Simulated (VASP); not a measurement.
Write the native input for VASP 6.6.1 that does the following.

- Task: single point
- Functional: PBE
- Potentials or basis: VASP PAW PBE potentials, release 64 (Li_sv, Pd)
- Cutoff: 520 eV
- k mesh: 18 × 18 × 6
- Occupations: gaussian, width 0.1 eV
- Spin: no spin polarisation
- Dipole correction: no
- Further INCAR settings: ALGO = Normal; EDIFF = 1e-07; NBANDS = 18

The structure of Li3Pd lies in POSCAR:

```
Li3Pd
1.0
    2.8754512397      0.0000000000      0.0000000000
   -1.4377256198      2.4902138209      0.0000000000
    0.0000000000      0.0000000000      9.2144946873
Li Pd
3 1
Direct
    0.6666666667      0.3333333333      0.7835472232
    0.3333333333      0.6666666667      0.2164527768
    0.0000000000      0.0000000000      0.5000000000
    0.0000000000      0.0000000000      0.0000000000
```

The input as run:

INCAR

```
SYSTEM = Li3Pd
ALGO     = Normal         ! electronic algorithm
EDIFF    = 1E-7           ! SCF threshold, eV
ENCUT    = 520            ! plane-wave cutoff, eV
GGA      = PE             ! functional
ISIF     = 2              ! what is computed and relaxed
ISMEAR   = 0              ! smearing method
LASPH    = .TRUE.         ! aspherical terms in the spheres
LCHARG   = .FALSE.        ! write CHGCAR
LREAL    = .FALSE.        ! projectors in reciprocal space
LWAVE    = .FALSE.        ! write WAVECAR
NBANDS   = 18             ! bands
NELM     = 100            ! most SCF steps
PREC     = Accurate       ! precision mode
SIGMA    = 0.1            ! smearing width, eV
```

KPOINTS

```
k-points
0
G
  18 18 6
  0 0 0
```

Potentials or basis: VASP PAW PBE potentials, release 64 (Li_sv, Pd).

Run with:

```console
$ cat potpaw_PBE.64/Li_sv/POTCAR potpaw_PBE.64/Pd/POTCAR > POTCAR
$ mpirun -np 1 vasp_std > vasp.out
```

It took 4.7 min on 1 thread of AMD EPYC 9R45 (Zen 5) (shared host), peak memory 0.32 GiB.
